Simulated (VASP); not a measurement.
# CrCoN (P-62m) in VASP: single point with PBE

Aim: the single point of CrCoN with PBE.

All numbers are computed with VASP 6.6.1; they aren't measurements. Logs are shortened: lines on timing, memory, paths and dates and some standing lists are left out, and cuts for length are marked.

## (1) The structure

The structure is hexagonal, space group P-62m (No. 189). Conventional cell: a = 5.475 Å, b = 5.475 Å, c = 3.278 Å, α = 90.00°, β = 90.00°, γ = 120.00°. Around Co (site symmetry m2m) lie 4 N at 2.08 to 2.14 Å and 2 Co at 2.38 Å. Cr (site symmetry m2m) is surrounded by 5 N at 2.31 to 2.34 Å and 6 Co at 2.40 to 2.61 Å. N (site symmetry -62m) has 6 Co at 2.14 Å and 3 Cr at 2.34 Å as nearest neighbours. N (site symmetry -6) has 3 Co at 2.08 to 2.09 Å and 6 Cr at 2.31 Å as nearest neighbours.

The cell was built by a generator and needn't be a form met in nature.

## (2) Single point, PBE

Contents of INCAR:

```
PREC = Accurate
ENCUT = 520
EDIFF = 1E-6
ISMEAR = -1
SIGMA = 0.1
LREAL = F
LASPH = T
NELM = 100
ALGO = Normal
ISIF = 2
LWAVE = F
LCHARG = F
GGA = PE
NBANDS = 49
```

Contents of KPOINTS:

```
regular mesh
0
Gamma
  4 4 6
```

Contents of POSCAR:

```
CrCoN
1.0
    5.4745870000      0.0000000000      0.0000000000
   -2.7372940000      4.7411340000      0.0000000000
    0.0000000000      0.0000000000      3.2782930000
Co Cr N
3 3 3
Direct
    0.2515000000      0.0000000000      0.0000000000
    0.7485000000      0.7485000000      0.0000000000
    0.0000000000      0.2515000000      0.0000000000
    0.5729000000      0.0000000000      0.5000000000
    0.4271000000      0.4271000000      0.5000000000
    0.0000000000      0.5729000000      0.5000000000
    0.0000000000      0.0000000000      0.5000000000
    0.3333000000      0.6667000000      0.0000000000
    0.6667000000      0.3333000000      0.0000000000
```

Potentials or basis: VASP PAW PBE potentials, release 64 (Co, Cr_pv, N).

Command:

```sh
cat potpaw_PBE.64/Co/POTCAR potpaw_PBE.64/Cr_pv/POTCAR potpaw_PBE.64/N/POTCAR > POTCAR
mpirun -np 1 vasp_std > vasp.out
```

OUTCAR:

```text
PREC = Accurate
   ENCUT = 520
   EDIFF = 1E-6
   ISMEAR = -1
   LREAL = F
   LASPH = T
   NELM = 100
   ISIF = 2
   GGA = PE

 ion  position               nearest neighbor table
   1  0.252  0.000  0.000-   8 2.08   9 2.09   7 2.14   7 2.14   2 2.38   3 2.38   4 2.40   4 2.40
                             6 2.61   6 2.61   5 2.61   5 2.61
   2  0.748  0.748  0.000-   8 2.09   9 2.09   7 2.14   7 2.14   1 2.38   3 2.38   5 2.40   5 2.40
                             6 2.61   6 2.61   4 2.61   4 2.61
   3  0.000  0.252  0.000-   9 2.08   8 2.09   7 2.14   7 2.14   1 2.38   2 2.38   6 2.40   6 2.40
                             5 2.61   5 2.61   4 2.61   4 2.61
   4  0.573  0.000  0.500-   9 2.31   9 2.31   8 2.31   8 2.31   7 2.34   1 2.40   1 2.40   3 2.61
                             3 2.61   2 2.61   2 2.61   6 2.82   5 2.82   6 2.82   5 2.82
   5  0.427  0.427  0.500-   9 2.31   9 2.31   8 2.31   8 2.31   7 2.34   2 2.40   2 2.40   3 2.61
                             3 2.61   1 2.61   1 2.61   6 2.82   6 2.82   4 2.82   4 2.82
   6  0.000  0.573  0.500-   8 2.31   8 2.31   9 2.31   9 2.31   7 2.34   3 2.40   3 2.40   2 2.61
                             2 2.61   1 2.61   1 2.61   5 2.82   5 2.82   4 2.82   4 2.82
   7  0.000  0.000  0.500-   1 2.14   1 2.14   2 2.14   2 2.14   3 2.14   3 2.14   4 2.34   5 2.34
                             6 2.34
   8  0.333  0.667  0.000-   1 2.08   3 2.09   2 2.09   6 2.31   6 2.31   4 2.31   4 2.31   5 2.31
                             5 2.31
   9  0.667  0.333  0.000-   3 2.08   1 2.09   2 2.09   4 2.31   4 2.31   6 2.31   6 2.31   5 2.31
                             5 2.31

  LATTYP: Found a hexagonal cell.
 ALAT       =     5.4745870000
 C/A-ratio  =     0.5988201484

  Lattice vectors:

 A1 = (   5.4745870000,   0.0000000000,   0.0000000000)
 A2 = (  -2.7372940000,   4.7411340000,   0.0000000000)
 A3 = (   0.0000000000,   0.0000000000,   3.2782930000)

Analysis of symmetry for initial positions (statically):
=====================================================================
 Subroutine PRICEL returns:
 Original cell was already a primitive cell.

 Routine SETGRP: Setting up the symmetry group for a
 hexagonal supercell.

 Subroutine GETGRP returns: Found  4 space group operations
 (whereof  4 operations were pure point group operations)
 out of a pool of 24 trial point group operations.

The static configuration has the point symmetry C_2v.

Analysis of symmetry for dynamics (positions and initial velocities):
=====================================================================
 Subroutine PRICEL returns:
 Original cell was already a primitive cell.

 Routine SETGRP: Setting up the symmetry group for a
 hexagonal supercell.

[... 125 lines left out ...]
   ISYM   =      2    0-nonsym 1-usesym 2-fastsym
   POTIM  = 0.5000    time-step for ionic-motion
   TEBEG  =    0.0;   TEEND  =   0.0 temperature during run
   PSTRESS=    0.0 pullay stress
   NELECT =      78.0000    total number of electrons
   NUPDOWN=      -1.0000    fix difference up-down
   EMIN   =  10.00;   EMAX   =-10.00  energy-range for DOS
   EFERMI =   0.00;   METHOD = LEGACY
   ISMEAR =    -1;   SIGMA  =   0.10  broadening in eV -4-tet -1-fermi 0-gaus
   EFERMI_NEDOS =   21; number of points for ismear=-14 and -15
   IALGO  =     38    algorithm
   IMIX   =      4    mixing-type and parameters
     AMIX     =   0.40;   BMIX     =  1.00
     AMIX_MAG =   1.60;   BMIX_MAG =  1.00
  volume/ion in A,a.u.               =       9.45        63.80
  Fermi-wavevector in a.u.,A,eV,Ry     =   1.590301  3.005233 34.409899  2.529056
  Thomas-Fermi vector in A             =   2.689017
   LORBIT       =      0    0 simple, 1 ext, 2 COOP (PROOUT), +10 PAW based schemes
   GGA     = PE    functional components
   LHFCALC =     F    Hartree Fock is set to
   AEXX    =    0.0000 exact exchange contribution
   IVDW    =     0    specifies the selected vdW correction
   LEPSILON=     F    determine dielectric tensor
   LRPA    =     F    only Hartree local field effects (RPA)
 non-spin polarized calculation
  energy-cutoff  :      520.00
  volume of cell :       85.09
 maximum number of plane-waves:      2328
 NGX is ok and might be reduce to    42
   NGX = 21   NGY = 21   NGZ = 13

 number of electron      77.9999979 magnetization

 Free energy of the ion-electron system (eV)
  ---------------------------------------------------
  ext. energy  EPLUGINS =         0.00000000
  ---------------------------------------------------
  free energy    TOTEN  =       -70.72725586 eV

  energy without entropy =      -70.29157754  energy(sigma->0) =      -70.50941670

 E-fermi :  10.9628     XC(G=0): -13.5167

 val. band max:       10.9493777122   @ k =   0.0000   0.0000   0.1667
 cond. band min:      10.9628055375   @ k =  -0.2500   0.5000   0.1667
 fundamental gap:      0.0134278253
 Fermi energy:        10.9627653522

 k-point     1 :       0.0000    0.0000    0.0000
  band No.  band energies     occupation
      1     -32.7550      2.00000
      2     -32.6062      2.00000
      3     -32.6061      2.00000
      4     -32.5699      2.00000
      5     -32.5415      2.00000
      6     -32.5414      2.00000
[... 1237 lines left out ...]
     48      12.0694      0.00003
     49      12.2021      0.00001

 [... further k-points ...]
[... 5 lines left out ...]
  --------------------------------------------------------------------------------------
  -------------------------------------------------------------------------------------
  Total      -11.9483414    -11.9505383     -7.0387689     -0.0018901      0.0000000      0.0000000
  in kB     -224.9763395   -225.0177057   -132.5335796     -0.0355881      0.0000000      0.0000000
  external PRESSURE =    -194.1758749 kB  Pullay stress =       0.0000000 kB

 VOLUME and BASIS-vectors are now :
 -----------------------------------------------------------------------------
  energy-cutoff  :      520.00
  volume of cell :       85.09
      direct lattice vectors                 reciprocal lattice vectors
     5.474587000  0.000000000  0.000000000     0.182662181  0.105460021  0.000000000
    -2.737294000  4.741134000  0.000000000     0.000000000  0.210920004  0.000000000
     0.000000000  0.000000000  3.278293000     0.000000000  0.000000000  0.305036798

 POSITION                                       TOTAL-FORCE (eV/Angst)
 -----------------------------------------------------------------------------------
      1.37686      0.00000      0.00000         1.120116      0.000174      0.000000
      2.04886      3.54874      0.00000        -0.560356     -0.970565      0.000000
     -0.68843      1.19240      0.00000        -0.559908      0.970137      0.000000
      3.13639      0.00000      1.63915         1.324158      0.000550      0.000000
      1.16910      2.02494      1.63915        -0.662389     -1.147292      0.000000
     -1.56820      2.71620      1.63915        -0.661603      1.147030      0.000000
      0.00000      0.00000      1.63915        -0.000020     -0.000035      0.000000
     -0.00027      3.16091      0.00000         0.000666     -0.000383      0.000000
      2.73757      1.58022      0.00000        -0.000665      0.000385      0.000000
 -----------------------------------------------------------------------------------
    total drift:                               -0.000032     -0.000056      0.000001

  FREE ENERGIE OF THE ION-ELECTRON SYSTEM (eV)
  ---------------------------------------------------
  free  energy   TOTEN  =       -70.7272558596 eV

  energy  without entropy=      -70.2915775411  energy(sigma->0) =      -70.50941670
```

It took 2.7 min on 1 thread of Intel Xeon Platinum 8488C (Sapphire Rapids), shared host; peak memory 0.25 GiB.

Results:

- Free energy: -70.7273 eV
- Pressure: -19.4 GPa
- Largest force: 1.325 eV/Å
- Band gap on the k mesh: none (metal or under the smearing width)

Forces in eV/Å, atoms in the order of the input:
```
Co   1.120  0.000  0.000
Co  -0.560 -0.971  0.000
Co  -0.560  0.970  0.000
Cr   1.324  0.001  0.000
Cr  -0.662 -1.147  0.000
Cr  -0.662  1.147  0.000
N    0.000  0.000  0.000
N    0.001  0.000  0.000
N   -0.001  0.000  0.000
```

Stress tensor (GPa, compression positive):
```
-22.50   0.00   0.00
  0.00 -22.50   0.00
  0.00   0.00 -13.25
```

Caveat: so large a pressure means that the cell lies far from this level's equilibrium, or that cutoff or potentials fall short; the run has no spin polarisation; forces of over 1 eV/Å show positions far from the minimum, so gaps and moduli don't describe the material at rest.
